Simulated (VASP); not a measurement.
OSZICAR of a VASP run on KBr (rock salt):

### OSZICAR
```
       N       E                     dE             d eps       ncg     rms          rms(c)
DAV:   1     0.108879249381E+03    0.10888E+03   -0.77091E+03   696   0.123E+03
DAV:   2     0.241871346090E+00   -0.10864E+03   -0.98388E+02   804   0.301E+02
DAV:   3    -0.534961259185E+01   -0.55915E+01   -0.55570E+01   904   0.616E+01
DAV:   4    -0.556928077160E+01   -0.21967E+00   -0.21946E+00  1084   0.119E+01
DAV:   5    -0.557248056118E+01   -0.31998E-02   -0.31996E-02   924   0.138E+00    0.126E+01
DAV:   6    -0.541618787850E+01    0.15629E+00   -0.23108E-01   820   0.335E+00    0.833E+00
DAV:   7    -0.539878587378E+01    0.17402E-01   -0.18309E-01   952   0.285E+00    0.136E+00
DAV:   8    -0.539375263091E+01    0.50332E-02   -0.31783E-02   812   0.167E+00    0.240E-01
DAV:   9    -0.539383927333E+01   -0.86642E-04   -0.12140E-03   908   0.292E-01    0.118E-01
DAV:  10    -0.539384100971E+01   -0.17364E-05   -0.25880E-04   868   0.185E-01    0.897E-02
DAV:  11    -0.539382856969E+01    0.12440E-04   -0.32742E-05   896   0.568E-02    0.309E-02
DAV:  12    -0.539382618756E+01    0.23821E-05   -0.14772E-05  1008   0.383E-02    0.288E-03
DAV:  13    -0.539382631147E+01   -0.12391E-06   -0.10411E-06   632   0.886E-03
   1 F= 0.22366228E+01 E0= 0.22366228E+01  d E =0.223662E+01
```

Q: Which electronic solver shows in the log?

A: It is blocked Davidson (ALGO = Normal, or the opening steps of other solvers). The INCAR had ALGO = Normal.

Q: Can the final energy be trusted as converged?

A: The run converged. It stopped with EDIFF = 1E-6, NELM = 100, NSW = 40 and EDIFFG = -0.02 after 1 ionic step (LDA (Ceperley-Alder, Perdew-Zunger), plane waves, VASP's LDA PAW potentials (set 64)).

The compound is KBr in the rock salt structure. This run itself relaxes it under an external pressure of 30 GPa (PSTRESS = 300), so F on the last line is the enthalpy, with the PV term added to the energy of the DAV lines. At such a pressure real KBr takes the CsCl structure; rock salt is kept here by symmetry.
